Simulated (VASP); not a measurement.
These are PBE GGA, VASP's PBE PAW potentials (set 64) (plane waves; VASP) values and carry that method's errors.

A VASP calculation is set up with these files.

File POSCAR:
```
Co16C
1
    4.9845328856     0.0000000000     0.0000000000
    2.4922664428     4.3167325746     0.0000000000
    0.0000000000     0.0000000000    19.8989827693
Co C
16 1
Direct
  0.8333420975   0.3330734028   0.3489273470
  0.3335834998   0.3330734028   0.3489273470
  0.8331986617   0.8336016767   0.3491005755
  0.3332298603   0.8335392794   0.3491813635
  0.9998852377   0.9999077172   0.4480405393
  0.5002070451   0.9999077172   0.4480405393
  0.9997109892   0.5005780216   0.4484066103
  0.4998707303   0.5002585395   0.4482508494
  0.8334321139   0.3338399038   0.5519611256
  0.3327269823   0.3338399038   0.5519611256
  0.8343235577   0.8313518847   0.5510121421
  0.3338043218   0.8323903563   0.5518610080
  0.0053869403   0.0020215514   0.6558784002
  0.4925915083   0.0020215514   0.6558784002
  0.0009793896   0.4980412209   0.6514745620
  0.5000764455   0.4998471090   0.6514199349
  0.2503146193   0.9993707615   0.7168601303
```

**INCAR**
```
# general
SYSTEM  = Co16C
PREC    = Normal
ENCUT   = 400
LREAL   = .FALSE.
LASPH   = .TRUE.   # aspherical one-centre terms

# electronic loop
EDIFF   = 1E-6   # SCF stop (eV)
NELM    = 100   # most electronic steps
NELMIN  = 4
ALGO    = Normal
LMAXMIX = 4

# smearing
ISMEAR  = 1
SIGMA   = 0.1   # width (eV)

# functional
GGA     = PE   # PBE

# spin
ISPIN   = 2   # spin-polarised
MAGMOM  = 16*1.8 0.0

# output
LWAVE   = .FALSE.
LCHARG  = .FALSE.
LORBIT  = 11   # lm-projected
LVHAR   = .TRUE.

# other
LDIPOL  = .TRUE.
IDIPOL  = 3
DIPOL   = 0.5 0.5 0.5
```

### KPOINTS
```
Automatic mesh
0
Gamma
6 6 1
0 0 0
```

POTCAR, in this order: Co C (PBE.64 set). Program: vasp_std. Read from the step before: WAVECAR.

What VASP printed:

OUTCAR:
```
 ion  position               nearest neighbor table
   1  0.833  0.333  0.349-   5 2.44   8 2.45   7 2.45   3 2.49   4 2.49   2 2.49   2 2.49   4 2.49
                             3 2.49
   2  0.334  0.333  0.349-   6 2.44   8 2.45   7 2.45   3 2.49   4 2.49   1 2.49   1 2.49   4 2.49
                             3 2.49
   3  0.833  0.834  0.349-   6 2.44   5 2.44   7 2.44   1 2.49   2 2.49   4 2.49   4 2.49   2 2.49
                             1 2.49
   4  0.333  0.834  0.349-   5 2.44   6 2.44   8 2.44   1 2.49   2 2.49   3 2.49   3 2.49   2 2.49
                             1 2.49
   5  1.000  1.000  0.448-   4 2.44   3 2.44   1 2.44   7 2.49   6 2.49   8 2.49   8 2.49   6 2.49
                             7 2.50  11 2.51  12 2.52   9 2.52
   6  0.500  1.000  0.448-   4 2.44   3 2.44   2 2.44   7 2.49   5 2.49   8 2.49   8 2.49   5 2.49
                             7 2.50  11 2.51  12 2.52  10 2.52
   7  1.000  0.501  0.448-   3 2.44   2 2.45   1 2.45   6 2.49   5 2.49  11 2.49   8 2.49   8 2.49
                             5 2.50   6 2.50  10 2.51   9 2.51
   8  0.500  0.500  0.448-   4 2.44   1 2.45   2 2.45   6 2.49   5 2.49   7 2.49   7 2.49   5 2.49
                             6 2.49  12 2.51   9 2.52  10 2.52
   9  0.833  0.334  0.552-  15 2.44  16 2.45  11 2.48  12 2.49  10 2.49  10 2.50  12 2.50  11 2.50
                             7 2.51  13 2.52   8 2.52   5 2.52
  10  0.333  0.334  0.552-  15 2.44  16 2.45  11 2.48  12 2.49   9 2.49   9 2.50  12 2.50  11 2.50
                             7 2.51  14 2.52   8 2.52   6 2.52
  11  0.834  0.831  0.551-  15 2.46  10 2.48   9 2.48   7 2.49  12 2.49  12 2.49   9 2.50  10 2.50
                             6 2.51   5 2.51  14 2.56  13 2.56
  12  0.334  0.832  0.552-  16 2.45  10 2.49   9 2.49  11 2.49  11 2.49   9 2.50  10 2.50  13 2.51
                            14 2.51   8 2.51   5 2.52   6 2.52
  13  0.005  0.002  0.656-  17 1.72  14 2.43  15 2.46  16 2.49  16 2.50  12 2.51   9 2.52  15 2.52
                            11 2.56  14 2.56
  14  0.493  0.002  0.656-  17 1.72  13 2.43  15 2.46  16 2.49  16 2.50  12 2.51  10 2.52  15 2.52
                            11 2.56  13 2.56
  15  0.001  0.498  0.651-  10 2.44   9 2.44  11 2.46  14 2.46  13 2.46  16 2.49  16 2.49  17 2.52
                            13 2.52  14 2.52
  16  0.500  0.500  0.651-  12 2.45   9 2.45  10 2.45  14 2.49  13 2.49  15 2.49  15 2.49  14 2.50
                            13 2.50  17 2.52
  17  0.250  0.999  0.717-  14 1.72  13 1.72  15 2.52  16 2.52
  LATTYP: Found a hexagonal cell.
 ALAT       =     4.9845332923
 C/A-ratio  =     3.9921456237
 Subroutine PRICEL returns:
 Original cell was already a primitive cell.
 Subroutine GETGRP returns: Found  2 space group operations
The static configuration has the point symmetry C_1 .
 The point group associated with its full space group is C_1h.
The dynamic configuration has the point symmetry C_1 .
The overall configuration has the point symmetry C_1 .
 Subroutine INISYM returns: Found  2 space group operations
 Subroutine IBZKPT returns following result:
 Found     13 irreducible k-points:

 Following reciprocal coordinates:
            Coordinates               Weight
  0.000000  0.000000  0.000000      1.000000
  0.166667  0.000000  0.000000      4.000000
  0.000000  0.166667  0.000000      2.000000
  0.333333  0.000000  0.000000      4.000000
  0.000000  0.333333  0.000000      2.000000
  0.500000  0.000000  0.000000      2.000000
  0.000000  0.500000  0.000000      1.000000
  0.333333  0.166667  0.000000      2.000000
  0.166667  0.333333  0.000000      4.000000
  0.500000  0.166667  0.000000      4.000000
  0.333333  0.500000  0.000000      4.000000
 -0.166667  0.333333  0.000000      4.000000
 -0.333333  0.333333  0.000000      2.000000
   k-points           NKPTS =     13   k-points in BZ     NKDIM =     13   number of bands    NBANDS=    102
   number of dos      NEDOS =    301   number of ions     NIONS =     17
   total plane-waves  NPLWV =  56448
   dimension x,y,z NGX =    24 NGY =   24 NGZ =   98
   dimension x,y,z NGXF=    48 NGYF=   48 NGZF=  196
   ions per type =              16   1
   PREC   = normal    normal or accurate (medium, high low for compatibility)
   ISTART =      1    job   : 0-new  1-cont  2-samecut
   ICHARG =      0    charge: 1-file 2-atom 10-const
   ISPIN  =      2    spin polarized calculation?
   LNONCOLLINEAR =      F non collinear calculations
   LSORBIT =      F    spin-orbit coupling
...
```

**OSZICAR**
```
       N       E                     dE             d eps       ncg     rms          rms(c)
DAV:   1    -0.114451494891E+03   -0.11445E+03   -0.29807E-03  9292   0.660E-01    0.450E-01
DAV:   2    -0.114806258468E+03   -0.35476E+00   -0.80607E-01  7234   0.115E+01    0.797E+00
DAV:   3    -0.114445715278E+03    0.36054E+00   -0.70616E-01  6982   0.103E+01    0.290E-01
DAV:   4    -0.114450133124E+03   -0.44178E-02   -0.48714E-03  6724   0.918E-01    0.344E-01
DAV:   5    -0.114450074260E+03    0.58864E-04   -0.15483E-03  5746   0.566E-01    0.146E-01
DAV:   6    -0.114450090853E+03   -0.16593E-04   -0.39554E-04  6096   0.286E-01    0.103E-01
DAV:   7    -0.114450060951E+03    0.29903E-04   -0.11211E-04  5680   0.150E-01    0.356E-02
DAV:   8    -0.114450061446E+03   -0.49574E-06   -0.27383E-05  6204   0.766E-02    0.227E-02
DAV:   9    -0.114450063554E+03   -0.21078E-05   -0.78009E-06  5648   0.349E-02    0.121E-02
DAV:  10    -0.114450065022E+03   -0.14678E-05   -0.37075E-06  4366   0.288E-02    0.145E-02
DAV:  11    -0.114450065981E+03   -0.95905E-06   -0.11100E-06  3298   0.157E-02
   1 F= -.11445007E+03 E0= -.11445132E+03  d E =0.375755E-02  mag=    25.4228
```

OUTCAR:
```
------------------------ aborting loop because EDIFF is reached ----------------------------------------
  FORCE on cell =-STRESS in cart. coord.  units (eV):
  Direction    XX          YY          ZZ          XY          YZ          ZX
  --------------------------------------------------------------------------------------
  Total       -3.9752207     -7.1641996     -6.0856244      0.0000000      0.2198584      0.0000000
  in kB      -14.8751497    -26.8082075    -22.7722132      0.0000000      0.8227032      0.0000000
  external PRESSURE =     -21.4851901 kB  Pullay stress =       0.0000000 kB
  volume of cell :      428.16
      direct lattice vectors                 reciprocal lattice vectors
     4.984532886  0.000000000  0.000000000     0.200620604 -0.115828347  0.000000000
     2.492266443  4.316732575  0.000000000     0.000000000  0.231656695  0.000000000
     0.000000000  0.000000000 19.898982769     0.000000000  0.000000000  0.050253825
 POSITION                                       TOTAL-FORCE (eV/Angst)
 -----------------------------------------------------------------------------------
      4.98393      1.43779      6.94330         0.001520      0.003828      0.117889
      2.49287      1.43779      6.94330        -0.001520      0.003828      0.117889
      6.23066      3.59844      6.94675         0.000000     -0.014404      0.172616
      3.73840      3.59817      6.94835         0.000000     -0.005274      0.196709
      7.47600      4.31633      8.91555        -0.013373     -0.007186     -0.090074
      4.98533      4.31633      8.91555         0.013373     -0.007186     -0.090074
      6.23067      2.16086      8.92284         0.000000      0.060196     -0.014526
      3.73840      2.15948      8.91974         0.000000      0.031530     -0.004319
      4.98629      1.44110     10.98346        -0.015868     -0.098004      0.279745
      2.49051      1.44110     10.98346         0.015868     -0.098004      0.279745
      6.23066      3.58872     10.96458         0.000000     -0.026498      0.186917
      3.73840      3.59321     10.98147         0.000000     -0.051915      0.166188
      0.03189      0.00873     13.05131        -1.292316      0.098311     -0.286668
      2.46038      0.00873     13.05131         1.292316      0.098311     -0.286668
      1.24613      2.14991     12.96368         0.000000      0.172236     -0.145467
      3.73840      2.15771     12.96259         0.000000     -0.081838     -0.142741
      3.73840      4.31402     14.26479         0.000000     -0.077932     -0.457162
 -----------------------------------------------------------------------------------
    total drift:                               -0.000460     -0.000041      0.001676
  FREE ENERGIE OF THE ION-ELECTRON SYSTEM (eV)
  ---------------------------------------------------
  free  energy   TOTEN  =      -114.4500659810 eV

  energy  without entropy=     -114.4538235346  energy(sigma->0) =     -114.45131850

 total charge

# of ion       s       p       d       tot
------------------------------------------
    1        0.484   0.407   7.234   8.125
    2        0.484   0.407   7.234   8.125
    3        0.487   0.409   7.231   8.127
    4        0.482   0.410   7.236   8.129
    5        0.487   0.523   7.260   8.270
    6        0.487   0.523   7.260   8.270
    7        0.488   0.523   7.255   8.266
    8        0.487   0.522   7.255   8.265
    9        0.484   0.515   7.252   8.250
   10        0.484   0.515   7.252   8.250
   11        0.484   0.502   7.245   8.231
   12        0.482   0.512   7.233   8.228
   13        0.521   0.590   7.394   8.505
   14        0.521   0.590   7.394   8.505
   15        0.466   0.417   7.221   8.103
   16        0.465   0.417   7.223   8.105
   17        0.978   1.309   0.000   2.287
--------------------------------------------------
tot          8.772   9.091 116.180 134.042

 magnetization (x)

# of ion       s       p       d       tot
------------------------------------------
    1       -0.009  -0.035   1.797   1.753
    2       -0.009  -0.035   1.797   1.753
    3       -0.008  -0.037   1.807   1.762
    4       -0.013  -0.036   1.790   1.740
    5       -0.013  -0.048   1.744   1.683
    6       -0.013  -0.048   1.744   1.683
    7       -0.012  -0.048   1.761   1.700
    8       -0.013  -0.048   1.756   1.695
    9       -0.013  -0.046   1.733   1.673
   10       -0.013  -0.046   1.733   1.673
   11       -0.009  -0.044   1.722   1.669
   12       -0.011  -0.043   1.812   1.758
   13       -0.011  -0.046   0.905   0.848
   14       -0.011  -0.046   0.905   0.848
   15       -0.004  -0.022   1.820   1.795
   16       -0.003  -0.022   1.813   1.788
   17       -0.002  -0.109   0.000  -0.111
--------------------------------------------------
tot         -0.168  -0.760  26.639  25.710
```
(Selected blocks of OUTCAR.)

This is a single-point run with the atoms held fixed. The geometry isn't relaxed: forces reach 1.3 eV/Å, so the energy isn't that of a relaxed adsorbate.  At this cut-off the stress carries a Pulay error, which pulls relaxed volumes low.

The cell is a thin slab with vacuum, built from Co (hcp): (001) face, C placed at a bridge site between two surface Co atoms, which isn't shown to be the stable site.
